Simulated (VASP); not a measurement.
Data:

```
CELL_PARAMETERS angstrom
      0.00000     2.73360     2.73360
      2.73360     0.00000     2.73360
      2.73360     2.73360     0.00000
ATOMIC_POSITIONS crystal
  Co 0.98720 0.01280 0.03109
  Si 0.25000 0.25000 0.25000
  Si 0.75000 0.75000 0.75000
```

All values below come from PBE GGA, VASP's PBE PAW potentials (set 64) (plane waves; VASP). Numerical set-up: 400 eV cut-off, 7×7×7 Γ-centred mesh, first-order Methfessel-Paxton smearing of 0.10 eV, potentials Co Si.

Problem. The ions are relaxed. Which structure does the run end with?

Solution. 
```
CELL_PARAMETERS angstrom
      0.00000     2.73360     2.73360
      2.73360     0.00000     2.73360
      2.73360     2.73360     0.00000
ATOMIC_POSITIONS crystal
  Co 0.99577 0.00423 0.01051
  Si 0.24571 0.25429 0.26029
  Si 0.74571 0.75429 0.76029
```
Space group Fm-3m (225), at a tolerance of 0.03 Å.

Problem. How much energy does the relaxation gain?

Solution. The energy (σ→0) changes by -26.2 meV/atom, in 6 ionic steps.

The compound is CoSi2 in the fluorite structure. In the starting cell atoms are displaced from their ideal sites. This run relaxes the ions in a fixed cell. Symmetry was kept, so distortions that lower it aren't found. The run is not spin-polarised, so no magnetic state was tried. The electron count is odd and the run is not spin-polarised, which forces a metal.
